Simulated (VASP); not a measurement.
# ZnCd3O4 (Pm) in VASP: vibrations by perturbation theory with PBEsol

Aim: the vibrations by perturbation theory of ZnCd3O4 with PBEsol.

All numbers are computed with VASP 6.6.1; they aren't measurements. Logs are shortened: lines on timing, memory, paths and dates and some standing lists are left out, and cuts for length are marked.

**1. The cell of the first run**

It takes space group Pm (No. 6, monoclinic). The conventional cell has a = 5.607 Å, b = 3.475 Å, c = 6.118 Å, α = 90.00°, β = 90.38°, γ = 90.00°. Within 2.6 Å of O (site symmetry m) lie 1 Zn at 1.97 Å and 3 Cd at 2.20 Å. Within 2.7 Å of O (site symmetry m) lie 2 Zn at 2.03 Å and 2 Cd at 2.21 to 2.22 Å. O (site symmetry m) has 4 Cd at 2.16 to 2.19 Å within 2.9 Å. O (site symmetry m) has 1 Zn at 1.96 Å and 3 Cd at 2.17 Å within 2.6 Å. Within 2.6 Å of Zn (site symmetry m) lie 4 O at 1.96 to 2.03 Å. Within 2.9 Å of Cd (site symmetry m) lie 4 O at 2.16 to 2.20 Å. Within 2.9 Å of Cd (site symmetry m) lie 4 O at 2.16 to 2.21 Å. Cd (site symmetry m) has 4 O at 2.19 to 2.22 Å within 2.9 Å.

**2. Vibrations by perturbation theory, PBEsol**

File INCAR:

```
PREC = Accurate
ENCUT = 520
EDIFF = 1E-8
ISMEAR = 0
SIGMA = 0.02
LREAL = False
LASPH = True
NELM = 100
ALGO = Normal
ISIF = 2
LWAVE = False
LCHARG = True
GGA = PS
NBANDS = 46
IBRION = 8
NSW = 1
KPAR = 4
```

File KPOINTS:

```
Automatic mesh
0
Gamma
  8 5 5
```

File POSCAR:

```
ZnCd3O4
1.0
    3.4754098901      0.0000000000      0.0000000000
    0.0000000000      6.1183423893      0.0202811320
    0.0000000000      0.0187525754      5.6066082747
O Zn Cd
4 1 3
Direct
    0.0000000000      0.3600101541      0.3897665179
    0.5000000000      0.8108569370      0.3967035210
    0.5000000000      0.1621121956      0.8857583716
    1.0000000000      0.6699540889      0.8462804572
    1.0000000000      0.6664157959      0.4973579923
    0.0000000000      0.3437673317     -0.0016462808
    0.5000000000      0.8251655729      0.0028177477
    0.5000000000      0.1617179238      0.4949616733
```

Potentials or basis: VASP PAW PBE potentials, release 64 (O, Zn, Cd).

Command:

```bash
> cat potpaw_PBE.64/O/POTCAR potpaw_PBE.64/Zn/POTCAR potpaw_PBE.64/Cd/POTCAR > POTCAR
> mpirun -np 4 vasp_std > vasp.out
```

OUTCAR:

```text
PREC = Accurate
   ENCUT = 520
   EDIFF = 1E-8
   ISMEAR = 0
   LREAL = False
   LASPH = True
   NELM = 100
   ISIF = 2
   GGA = PS
   IBRION = 8
   NSW = 1

 ion  position               nearest neighbor table
   1  0.000  0.360  0.390-   5 1.97   6 2.20   8 2.20   8 2.20
   2  0.500  0.811  0.397-   5 2.03   5 2.03   7 2.21   8 2.22
   3  0.500  0.162  0.886-   6 2.16   6 2.16   7 2.16   8 2.19
   4  0.000  0.670  0.846-   5 1.96   6 2.17   7 2.17   7 2.17
   5  0.000  0.666  0.497-   4 1.96   1 1.97   2 2.03   2 2.03   7 3.41   7 3.41
   6  0.000  0.344  0.998-   3 2.16   3 2.16   4 2.17   1 2.20   7 3.42   7 3.42   8 3.46   8 3.46
                             8 3.50   8 3.50   7 3.62   7 3.62
   7  0.500  0.825  0.003-   3 2.16   4 2.17   4 2.17   2 2.21   5 3.41   5 3.41   6 3.42   6 3.42
                             8 3.45   8 3.50   6 3.62   6 3.62
   8  0.500  0.162  0.495-   3 2.19   1 2.20   1 2.20   2 2.22   7 3.45   6 3.46   6 3.46   6 3.50
                             6 3.50   7 3.50

  LATTYP: Found a simple monoclinic cell.
 ALAT       =     5.6066396357
 B/A-ratio  =     0.6198739559
 C/A-ratio  =     1.0912732761
 COS(beta)  =    -0.0066594617

  Lattice vectors:

 A1 = (   0.0000000000,   0.0187525754,   5.6066082747)
 A2 = (  -3.4754098901,   0.0000000000,   0.0000000000)
 A3 = (   0.0000000000,  -6.1183423893,  -0.0202811320)

Analysis of symmetry for initial positions (statically):
=====================================================================
 Subroutine PRICEL returns:
 Original cell was already a primitive cell.

 Routine SETGRP: Setting up the symmetry group for a
 simple monoclinic supercell.

 Subroutine GETGRP returns: Found  2 space group operations
 (whereof  2 operations were pure point group operations)
 out of a pool of  4 trial point group operations.

The static configuration has the point symmetry C_1h.

Analysis of symmetry for dynamics (positions and initial velocities):
[... 1420 lines left out ...]
    -3.59831  0.00000  0.00000
     0.00000 -3.24330  0.50354
     0.00000  0.49340 11.45067

 INTERNAL STRAIN TENSOR FOR ION    8 for displacements in x,y,z  (eV/Angst):
          X           Y           Z          XY          YZ          ZX
  --------------------------------------------------------------------------------
  x     0.00000     0.00000     0.00000     7.64940     0.00000    -3.65370
  y     8.83216    -4.95844     0.69862     0.00000    -4.48324     0.00000
  z    -3.59831    -3.24330    11.45067     0.00000     0.49340     0.00000

 SECOND DERIVATIVES (NOT SYMMETRIZED)
 ------------------------------------
               1X          1Y          1Z          2X          2Y          2Z          3X          3Y          3Z          4X          4Y          4Z          5X          5Y          5Z          6X          6Y          6Z          7X          7Y          7Z          8X          8Y          8Z
  1X    -7.145793    0.000000    0.000000    1.010158    0.000000    0.000000    0.650642    0.000000    0.000000   -0.129770    0.000000    0.000000    0.085606    0.000000    0.000000   -0.251593    0.000000    0.000000   -0.027345    0.000000    0.000000    5.808095    0.000000    0.000000
  1Y     0.000000  -11.190001   -0.668394    0.000000    2.919761    0.081874    0.000000    0.261149   -0.384921    0.000000    0.562262    0.504887    0.000000    4.792422    1.583249    0.000000    0.451004    0.352218    0.000000   -0.667355    0.069226    0.000000    2.870757   -1.538140
  1Z     0.000000   -0.667762   -9.106003    0.000000    0.114517    0.071255    0.000000    0.393424    2.014723    0.000000    0.001659    1.407134    0.000000    1.434014    0.586744    0.000000    0.171428    4.690799    0.000000    0.018083    0.018817    0.000000   -1.465364    0.316530
  2X     1.016036    0.000000    0.000000   -6.424994    0.000000    0.000000   -0.075141    0.000000    0.000000    1.012105    0.000000    0.000000    4.794482    0.000000    0.000000   -0.024164    0.000000    0.000000   -0.169456    0.000000    0.000000   -0.128867    0.000000    0.000000
  2Y     0.000000    2.928781    0.115839    0.000000   -8.636379    0.152164    0.000000    0.518133    0.392971    0.000000    0.113678   -0.513209    0.000000    1.573007   -0.796539    0.000000   -0.587436   -0.112492    0.000000    0.395659   -0.205997    0.000000    3.694558    0.967263
  2Z     0.000000    0.080556    0.071934    0.000000    0.153736   -8.788723    0.000000   -0.339076    1.021164    0.000000   -0.066698    2.650795    0.000000   -0.694056    0.782120    0.000000    0.051486   -0.002304    0.000000   -0.106573    4.147966    0.000000    0.920625    0.117046
  3X     0.652891    0.000000    0.000000   -0.074859    0.000000    0.000000   -8.755875    0.000000    0.000000    0.792526    0.000000    0.000000    0.012964    0.000000    0.000000    7.887691    0.000000    0.000000   -0.335417    0.000000    0.000000   -0.179922    0.000000    0.000000
  3Y     0.000000    0.261257    0.394910    0.000000    0.507996   -0.338795    0.000000  -11.951149   -0.160507    0.000000    2.779855    0.048193    0.000000   -0.630793    0.022730    0.000000    2.866255    2.187504    0.000000    5.733036   -2.116310    0.000000    0.433543   -0.037724
  3Z     0.000000   -0.384439    2.016412    0.000000    0.395089    1.024464    0.000000   -0.161304   -8.843971    0.000000   -0.026118   -0.012815    0.000000   -0.033015    0.116383    0.000000    2.061580    0.526995    0.000000   -1.906547    0.290387    0.000000    0.054754    4.882144
  4X    -0.131775    0.000000    0.000000    1.002312    0.000000    0.000000    0.787102    0.000000    0.000000   -8.536763    0.000000    0.000000    0.034135    0.000000    0.000000   -0.457228    0.000000    0.000000    7.334137    0.000000    0.000000   -0.031920    0.000000    0.000000
  4Y     0.000000    0.566079    0.001088    0.000000    0.106035   -0.063275    0.000000    2.782271   -0.028024    0.000000  -10.213529   -0.153963    0.000000    0.697350    0.105467    0.000000    5.116712   -2.397993    0.000000    1.655232    2.477255    0.000000   -0.710149    0.059446
  4Z     0.000000    0.505245    1.398037    0.000000   -0.510339    2.639915    0.000000    0.047273   -0.025962    0.000000   -0.153225  -12.292743    0.000000    0.105176    5.969941    0.000000   -2.406862    0.612874    0.000000    2.368768    1.577414    0.000000    0.043965    0.120523
  5X     0.106578    0.000000    0.000000    4.804742    0.000000    0.000000    0.029403    0.000000    0.000000    0.057210    0.000000    0.000000   -5.545563    0.000000    0.000000   -0.060571    0.000000    0.000000    0.352022    0.000000    0.000000    0.256180    0.000000    0.000000
  5Y     0.000000    4.790990    1.431995    0.000000    1.559765   -0.692654    0.000000   -0.633834   -0.032857    0.000000    0.690702    0.108080    0.000000   -9.535414   -0.612460    0.000000    0.088164    0.581834    0.000000    0.170310   -0.602114    0.000000    2.869317   -0.181824
  5Z     0.000000    1.582805    0.588961    0.000000   -0.795276    0.779466    0.000000    0.021920    0.118019    0.000000    0.105265    5.976028    0.000000   -0.612382  -10.696564    0.000000   -0.688801    1.518948    0.000000    0.610835    2.516020    0.000000   -0.224365   -0.800878
  6X    -0.243323    0.000000    0.000000   -0.019325    0.000000    0.000000    7.893825    0.000000    0.000000   -0.445174    0.000000    0.000000   -0.072314    0.000000    0.000000   -8.023859    0.000000    0.000000    0.420463    0.000000    0.000000    0.489708    0.000000    0.000000
  6Y     0.000000    0.450044    0.170587    0.000000   -0.597297    0.051397    0.000000    2.869394    2.060055    0.000000    5.115479   -2.407939    0.000000    0.091829   -0.690318    0.000000  -11.257477   -0.016444    0.000000    3.132528    0.264671    0.000000    0.195500    0.567990
  6Z     0.000000    0.350294    4.692100    0.000000   -0.112235   -0.004646    0.000000    2.186836    0.520643    0.000000   -2.400626    0.619966    0.000000    0.582534    1.518982    0.000000   -0.017313   -8.991946    0.000000    0.048086   -0.868222    0.000000   -0.637575    2.513123
  7X    -0.019101    0.000000    0.000000   -0.160011    0.000000    0.000000   -0.328054    0.000000    0.000000    7.343422    0.000000    0.000000    0.341554    0.000000    0.000000    0.422248    0.000000    0.000000   -7.515648    0.000000    0.000000   -0.084409    0.000000    0.000000
  7Y     0.000000   -0.659858    0.014444    0.000000    0.390396   -0.105477    0.000000    5.736676   -1.907988    0.000000    1.657657    2.367611    0.000000    0.182359    0.609040    0.000000    3.136555    0.048626    0.000000  -10.675062   -0.489886    0.000000    0.231277   -0.536371
  7Z     0.000000    0.067169    0.018062    0.000000   -0.206332    4.145836    0.000000   -2.117034    0.283857    0.000000    2.475835    1.583716    0.000000   -0.603961    2.514580    0.000000    0.265866   -0.867683    0.000000   -0.490138   -9.188697    0.000000    0.608594    1.510329
  8X     5.812140    0.000000    0.000000   -0.121334    0.000000    0.000000   -0.175437    0.000000    0.000000   -0.025618    0.000000    0.000000    0.240656    0.000000    0.000000    0.487029    0.000000    0.000000   -0.087661    0.000000    0.000000   -6.129774    0.000000    0.000000
  8Y     0.000000    2.882490   -1.464901    0.000000    3.693722    0.923117    0.000000    0.443382    0.053046    0.000000   -0.702836    0.042062    0.000000    2.885158   -0.222755    0.000000    0.202687   -0.634461    0.000000    0.235272    0.608999    0.000000   -9.639875    0.694892
  8Z     0.000000   -1.537874    0.313172    0.000000    0.970499    0.111852    0.000000   -0.039416    4.880678    0.000000    0.059285    0.130072    0.000000   -0.181384   -0.803480    0.000000    0.570762    2.513785    0.000000   -0.536279    1.512697    0.000000    0.694407   -8.658776

 Eigenvectors and eigenvalues of the dynamical matrix
 ----------------------------------------------------

   1 f  =   15.114090 THz    94.964627 2PiTHz  504.151770 cm-1    62.506825 meV
             X         Y         Z           dx          dy          dz
      0.000000  2.209975  2.192570     0.000000   -0.314547   -0.259881
      1.737705  4.968540  2.240606    -0.000000    0.213660   -0.341876
      1.737705  1.008468  4.969388    -0.000000   -0.133216    0.109116
      0.000000  4.114878  4.758350     0.000000    0.125184    0.772546
      0.000000  4.086687  2.802007     0.000000    0.039190   -0.142228
      0.000000  2.122008  5.604350    -0.000000    0.048369    0.042523
      1.737705  5.048698  0.032533    -0.000000   -0.039773   -0.004035
      1.737705  0.998727  2.778336    -0.000000    0.002964   -0.036346
[... 243 lines left out ...]
  24 f/i=    0.026171 THz     0.164438 2PiTHz    0.872977 cm-1     0.108235 meV
             X         Y         Z           dx          dy          dz
      0.000000  2.209975  2.192570    -0.186254    0.000000    0.000000
      1.737705  4.968540  2.240606    -0.182574    0.000000    0.000000
      1.737705  1.008468  4.969388    -0.186930    0.000000    0.000000
      0.000000  4.114878  4.758350    -0.185426    0.000000    0.000000
      0.000000  4.086687  2.802007    -0.366199    0.000000    0.000000
      0.000000  2.122008  5.604350    -0.494857    0.000000    0.000000
      1.737705  5.048698  0.032533    -0.490150    0.000000    0.000000
      1.737705  0.998727  2.778336    -0.493374    0.000000    0.000000

--------------------------------------------------------------------------------------------------------

 ELASTIC MODULI CONTR FROM IONIC RELAXATION (kBar)
 Direction    XX          YY          ZZ          XY          YZ          ZX
 --------------------------------------------------------------------------------
 XX        -682.2761    217.0968    385.9275      0.0000    -77.3591      0.0000
 YY         217.0968   -705.9745    412.8779      0.0000     87.8592      0.0000
 ZZ         385.9275    412.8779   -926.8942     -0.0000     -2.6933     -0.0000
 XY           0.0000      0.0000     -0.0000   -510.9825     -0.0000    -73.3020
 YZ         -77.3591     87.8592     -2.6933     -0.0000   -212.6387     -0.0000
 ZX           0.0000      0.0000     -0.0000    -73.3020     -0.0000   -191.0826
 --------------------------------------------------------------------------------
```

It took 60 min on 4 MPI ranks of Intel Xeon Platinum 8488C (Sapphire Rapids), shared host; peak memory 1.1 GiB.

Results:

* Highest phonon frequency at Γ: 504 cm⁻¹

Phonon frequencies in cm⁻¹ (negative: imaginary):
```tsv
q point	frequencies
(0.000, 0.000, 0.000)	-1 0 0 44 54 55 82 95 108 170 198 206 332 342 358 374 386 392 401 428 436 477 495 504
```

Caveat: the cell wasn't relaxed at this level first, which shifts response properties.
